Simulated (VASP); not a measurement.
# Zn3Sb2 (P1) in VASP: single point with LDA

Aim: the single point of Zn3Sb2 with LDA.

All numbers are computed with VASP 6.6.1; they aren't measurements. Logs are shortened: lines on timing, memory, paths and dates and some standing lists are left out, and cuts for length are marked.

## Step 1: The structure

The typed cell holds 5 atoms: a = 4.584 Å, b = 4.585 Å, c = 7.247 Å, α = 89.99°, β = 89.99°, γ = 120.01°.

The cell was built by a generator and needn't be a form met in nature.

## Step 2: Single point, LDA

The input, INCAR:

```
SYSTEM = Zn3Sb2
PREC = Accurate
ENCUT = 520
EDIFF = 1E-7
ISMEAR = -1
SIGMA = 0.1
LREAL = .FALSE.
LASPH = .TRUE.
NELM = 100
ALGO = Fast
ISIF = 2
LWAVE = .FALSE.
LCHARG = .FALSE.
GGA = CA
NBANDS = 31
```

The input, KPOINTS:

```
Automatic mesh
0
Gamma
  5 5 3
  0 0 0.5
```

The input, POSCAR:

```
Zn3Sb2
1.0
    4.5840645900     -0.0007727600      0.0002672600
   -2.2927009600      3.9703625800      0.0004584500
    0.0004224200      0.0010810700      7.2472093500
Zn Sb
3 2
Direct
    0.3584000000      0.7057320000      0.6393130000
    0.6747370000      0.3319170000      0.3849940000
    0.9949570000      0.0121130000      0.0168440000
    0.2987780000      0.6621980000      0.2238450000
    0.6649420000      0.3496100000      0.7654330000
```

Potentials or basis: VASP PAW LDA potentials, release 64 (Zn, Sb).

Command:

```bash
$ cat potpaw_LDA.64/Zn/POTCAR potpaw_LDA.64/Sb/POTCAR > POTCAR
$ mpirun -np 1 vasp_std > vasp.out
```

OUTCAR:

```text
SYSTEM = Zn3Sb2
   PREC = Accurate
   ENCUT = 520
   EDIFF = 1E-7
   ISMEAR = -1
   LREAL = .FALSE.
   LASPH = .TRUE.
   NELM = 100
   ISIF = 2
   GGA = CA

 ion  position               nearest neighbor table
   1  0.358  0.706  0.639-   5 2.72   5 2.79   5 2.90   4 3.02
   2  0.675  0.332  0.385-   4 2.74   5 2.76   4 2.91   4 3.04
   3  0.995  0.012  0.017-   4 2.99   4 3.00   4 3.14   5 3.20   5 3.22   5 3.22
   4  0.299  0.662  0.224-   2 2.74   2 2.91   3 2.99   3 3.00   1 3.02   2 3.04   3 3.14
   5  0.665  0.350  0.765-   1 2.72   2 2.76   1 2.79   1 2.90   3 3.20   3 3.22   3 3.22

  LATTYP: Found a triclinic cell.
 ALAT       =     4.5834475180
 B/A-ratio  =     2.3455112891
 C/A-ratio  =     1.0002918884
 COS(alpha) =     0.0000200564
 COS(beta)  =     0.5000113280
 COS(gamma) =     0.6396658294

  Lattice vectors:

 A1 = (  -2.2913636300,  -3.9695898200,  -0.0007257100)
 A2 = (  -6.8758506400,  -3.9698981300,  -7.2482023200)
 A3 = (   2.2927009600,  -3.9703625800,  -0.0004584500)

Analysis of symmetry for initial positions (statically):
=====================================================================
 Subroutine PRICEL returns:
 Original cell was already a primitive cell.

 Routine SETGRP: Setting up the symmetry group for a
 triclinic supercell.

 Subroutine GETGRP returns: Found  1 space group operations
 (whereof  1 operations were pure point group operations)
 out of a pool of  2 trial point group operations.

The static configuration has the point symmetry C_1 .

Analysis of symmetry for dynamics (positions and initial velocities):
=====================================================================
 Subroutine PRICEL returns:
 Original cell was already a primitive cell.

 Routine SETGRP: Setting up the symmetry group for a
 triclinic supercell.

 Subroutine GETGRP returns: Found  1 space group operations
 (whereof  1 operations were pure point group operations)
 out of a pool of  2 trial point group operations.

The dynamic configuration has the point symmetry C_1 .

 Subroutine INISYM returns: Found  1 space group operations
 (whereof  1 operations are pure point group operations),
 and found     1 'primitive' translations

----------------------------------------------------------------------------------------

                                     Primitive cell

  volume of cell :     131.8893
[... 96 lines left out ...]
   LREAL  =      F    real-space projection
   EDIFFG = 0.1E-05   stopping-criterion for IOM
   NSW    =      0    number of steps for IOM
   IBRION =     -1    ionic relax: 0-MD 1-quasi-New 2-CG
   NFREE  =      0    steps in history (QN), initial steepest desc. (CG)
   ISIF   =      2    stress and relaxation
   ISYM   =      2    0-nonsym 1-usesym 2-fastsym
   POTIM  = 0.5000    time-step for ionic-motion
   TEBEG  =    0.0;   TEEND  =   0.0 temperature during run
   PSTRESS=    0.0 pullay stress
   NELECT =      46.0000    total number of electrons
   NUPDOWN=      -1.0000    fix difference up-down
   EMIN   =  10.00;   EMAX   =-10.00  energy-range for DOS
   EFERMI =   0.00;   METHOD = LEGACY
   ISMEAR =    -1;   SIGMA  =   0.10  broadening in eV -4-tet -1-fermi 0-gaus
   EFERMI_NEDOS =   21; number of points for ismear=-14 and -15
   IALGO  =     68    algorithm
   IMIX   =      4    mixing-type and parameters
     AMIX     =   0.40;   BMIX     =  1.00
     AMIX_MAG =   1.60;   BMIX_MAG =  1.00
  volume/ion in A,a.u.               =      26.38       178.01
  Fermi-wavevector in a.u.,A,eV,Ry     =   1.152367  2.177659 18.067866  1.327951
  Thomas-Fermi vector in A             =   2.289019
   LORBIT       =      0    0 simple, 1 ext, 2 COOP (PROOUT), +10 PAW based schemes
   GGA     = CA    functional components
   LHFCALC =     F    Hartree Fock is set to
   AEXX    =    0.0000 exact exchange contribution
   IVDW    =     0    specifies the selected vdW correction
   LEPSILON=     F    determine dielectric tensor
   LRPA    =     F    only Hartree local field effects (RPA)
 non-spin polarized calculation
 RMM-DIIS sequential band-by-band and
  energy-cutoff  :      520.00
  volume of cell :      131.89
 maximum number of plane-waves:      3603
 NGX is ok and might be reduce to    36
   NGX = 17   NGY = 17   NGZ = 27

 number of electron      46.0000017 magnetization

 Free energy of the ion-electron system (eV)
  ---------------------------------------------------
  ext. energy  EPLUGINS =         0.00000000
  ---------------------------------------------------
  free energy    TOTEN  =       -13.82972765 eV

  energy without entropy =      -13.75058172  energy(sigma->0) =      -13.79015468

 E-fermi :   2.9819     XC(G=0):  -9.6145

 val. band max:        2.9787688690   @ k =   0.2000  -0.0000   0.1667
 cond. band min:       2.9844660705   @ k =   0.0000   0.0000   0.1667
 fundamental gap:      0.0056972016
 Fermi energy:         2.9818563891

 k-point     1 :       0.0000    0.0000    0.1667
  band No.  band energies     occupation
      1      -7.3125      2.00000
      2      -6.2869      2.00000
      3      -4.1843      2.00000
      4      -4.1754      2.00000
      5      -4.1512      2.00000
      6      -4.1298      2.00000
[... 805 lines left out ...]
     30       8.9869      0.00000
     31       9.3806      0.00000

 [... further k-points ...]

------------------------ aborting loop because EDIFF is reached ----------------------------------------

  FORCE on cell =-STRESS in cart. coord.  units (eV):
  Direction    XX          YY          ZZ          XY          YZ          ZX
  --------------------------------------------------------------------------------------
  -------------------------------------------------------------------------------------
  Total       -7.0834831     -6.7705998     -5.3718160      0.0556463      0.1586827     -0.3254066
  in kB      -86.0494363    -82.2485611    -65.2562773      0.6759855      1.9276614     -3.9530063
  external PRESSURE =     -77.8514249 kB  Pullay stress =       0.0000000 kB

 VOLUME and BASIS-vectors are now :
 -----------------------------------------------------------------------------
  energy-cutoff  :      520.00
  volume of cell :      131.89
      direct lattice vectors                 reciprocal lattice vectors
     4.584064590 -0.000772760  0.000267260     0.218168253  0.125982090 -0.000031509
    -2.292700960  3.970362580  0.000458450     0.000042465  0.251890692 -0.000037577
     0.000422420  0.001081070  7.247209350    -0.000008048 -0.000020580  0.137984150

 POSITION                                       TOTAL-FORCE (eV/Angst)
 -----------------------------------------------------------------------------------
      0.02517      2.80243      4.63365        -0.114003     -0.217812     -0.192554
      2.33221      1.31773      2.79046        -0.116788     -0.037500      0.021532
      4.53318      0.04734      0.12234         0.064815      0.017033      0.158682
     -0.14851      2.62918      1.62264         0.047172      0.054815      0.048599
      2.24691      1.38839      5.54759         0.118805      0.183465     -0.036259
 -----------------------------------------------------------------------------------
    total drift:                                0.003277      0.002549      0.001634

  FREE ENERGIE OF THE ION-ELECTRON SYSTEM (eV)
  ---------------------------------------------------
  free  energy   TOTEN  =       -13.8297276466 eV

  energy  without entropy=      -13.7505817152  energy(sigma->0) =      -13.79015468
```

OSZICAR:

```text
N       E                     dE             d eps       ncg     rms          rms(c)
DAV:   1     0.260530724776E+03    0.26053E+03   -0.20496E+04  2356   0.165E+03
DAV:   2     0.414686728474E+01   -0.25638E+03   -0.24853E+03  2503   0.345E+02
DAV:   3    -0.139757148884E+02   -0.18123E+02   -0.17904E+02  2785   0.968E+01
DAV:   4    -0.143232610562E+02   -0.34755E+00   -0.34713E+00  2559   0.136E+01
DAV:   5    -0.143283693663E+02   -0.51083E-02   -0.51081E-02  3052   0.147E+00    0.449E+00
RMM:   6    -0.138754795896E+02    0.45289E+00   -0.17282E+00  2404   0.102E+01    0.345E+00
RMM:   7    -0.138394701019E+02    0.36009E-01   -0.14865E-01  2762   0.357E+00    0.149E+00
RMM:   8    -0.138307502258E+02    0.87199E-02   -0.29811E-02  2780   0.947E-01    0.400E-01
RMM:   9    -0.138297437422E+02    0.10065E-02   -0.51478E-03  2572   0.603E-01    0.125E-01
RMM:  10    -0.138297075114E+02    0.36231E-04   -0.10090E-03  2834   0.238E-01    0.302E-02
RMM:  11    -0.138297228767E+02   -0.15365E-04   -0.18563E-04  2884   0.941E-02    0.196E-02
RMM:  12    -0.138297265973E+02   -0.37206E-05   -0.43531E-05  2732   0.497E-02    0.442E-03
RMM:  13    -0.138297273473E+02   -0.74998E-06   -0.11432E-05  2853   0.247E-02    0.186E-03
RMM:  14    -0.138297275803E+02   -0.23301E-06   -0.27312E-06  2643   0.124E-02    0.103E-03
RMM:  15    -0.138297276466E+02   -0.66280E-07   -0.92640E-07  2420   0.792E-03
   1 F= -.13829728E+02 E0= -.13790155E+02  d E =-.791459E-01
```

stdout:

```text
POSCAR found type information on POSCAR ZnSb
 POSCAR found :  2 types and       5 ions
 scaLAPACK will be used
 LDA part: xc-table for (Slater(with rela. corr.)+CA(PZ))
 , standard interpolation
 POSCAR, INCAR and KPOINTS ok, starting setup
 FFT: planning ... GRIDC
 FFT: planning ... GRID_SOFT
 FFT: planning ... GRID
 WAVECAR not read
 entering main loop
```

It took 3.4 min on 1 thread of AMD EPYC 7R13 (Zen 3), shared host; peak memory 0.25 GiB.

Results:

```yaml
Free_energy: -13.8297 eV
Pressure: -7.8 GPa
Largest_force: 0.312 eV/Å
Band_gap_on_the_k_mesh: none (metal or under the smearing width)
```

Forces on the atoms (eV/Å):
```
Zn  -0.114 -0.218 -0.193
Zn  -0.117 -0.037  0.022
Zn   0.065  0.017  0.159
Sb   0.047  0.055  0.049
Sb   0.119  0.183 -0.036
```

Levels at points of the mesh, in eV from the Fermi level:
```
           k point  band 19  band 20  band 21  band 22  band 23  band 24  band 25  band 26  band 27  band 28
(0.00, 0.00, 0.50)    -2.85    -0.48    -0.29     0.19     0.20     0.28     1.51     2.29     2.65     2.74
```
